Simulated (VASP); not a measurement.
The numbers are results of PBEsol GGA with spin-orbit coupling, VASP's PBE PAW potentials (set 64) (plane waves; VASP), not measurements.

VASP ran on this input.

INCAR:
```
SYSTEM = LaIn
PREC = Accurate
ENCUT = 300
EDIFF = 1E-6
NELM = 100
ALGO = Normal
LREAL = .FALSE.
LASPH = .TRUE.
ISMEAR = -1
SIGMA = 0.1
GGA = PS
LMAXMIX = 6
LWAVE = .FALSE.
LCHARG = .FALSE.
ISIF = 2
LSORBIT = .TRUE.
LNONCOLLINEAR = .TRUE.
MAGMOM = 0.0 0.0 0.0 0.0 0.0 0.0
GGA_COMPAT = .FALSE.
LORBIT = 11
```

### KPOINTS
```
K-points
0
G
  6 6 6
0 0 0
```

File POSCAR:
```
LaIn
1
    3.9540800000     0.0000000000     0.0000000000
    0.0000000000     3.9540800000     0.0000000000
    0.0000000000     0.0000000000     3.9540800000
La In
1 1
Direct
  0.5028000000   0.4972370000   0.5045960000
 -0.0028000000   0.0027630000  -0.0045960000
```

POTCAR, in this order: La In_d (PBE.64 set). Program: vasp_ncl.

At this cut-off the stress carries a Pulay error, which pulls relaxed volumes low.

Question: What does the run give for the energy per atom (σ→0), pressure, largest force, band gap (on the k-mesh)?

Answer: 
```json
{
 "energy per atom (σ→0)": "-4.842 eV/atom",
 "band gap (on the k-mesh)": "none (metal, semimetal or under 0.01 eV)",
 "pressure": "-2.52 GPa",
 "largest_force": "0.098 eV/Å"
}
```

File OSZICAR:
```
...
DAV:   7    -0.971242211893E+01    0.12282E-01   -0.13178E-01 23128   0.444E+00    0.714E-01
DAV:   8    -0.971040302884E+01    0.20191E-02   -0.20685E-02 26048   0.154E+00    0.388E-01
DAV:   9    -0.970979944515E+01    0.60358E-03   -0.28974E-03 23952   0.490E-01    0.630E-02
DAV:  10    -0.970979914770E+01    0.29745E-06   -0.42474E-04 26896   0.233E-01    0.376E-02
DAV:  11    -0.970980290109E+01   -0.37534E-05   -0.74348E-05 25080   0.938E-02    0.147E-02
DAV:  12    -0.970980436240E+01   -0.14613E-05   -0.10116E-05 22720   0.327E-02    0.690E-03
DAV:  13    -0.970980463334E+01   -0.27094E-06   -0.14840E-06 15808   0.114E-02
   1 F= -.97098046E+01 E0= -.96845328E+01  d E =-.505437E-01  mag=     0.0000     0.0000     0.0000
```

The structure is a computed database's LaIn entry (CsCl type) with the atoms shifted slightly off their ideal sites on purpose; the forces come from that shift, as they vanish by symmetry on the ideal sites. How it stands against other phases isn't given here. The cell was not relaxed at this level. The run is one of a series of settings (GGA_COMPAT = .FALSE., LNONCOLLINEAR = .TRUE., LSORBIT = .TRUE., MAGMOM = 0.0 0.0 0.0 0.0 0.0 0.0, program vasp_ncl against the base run), some of them coarse on purpose.
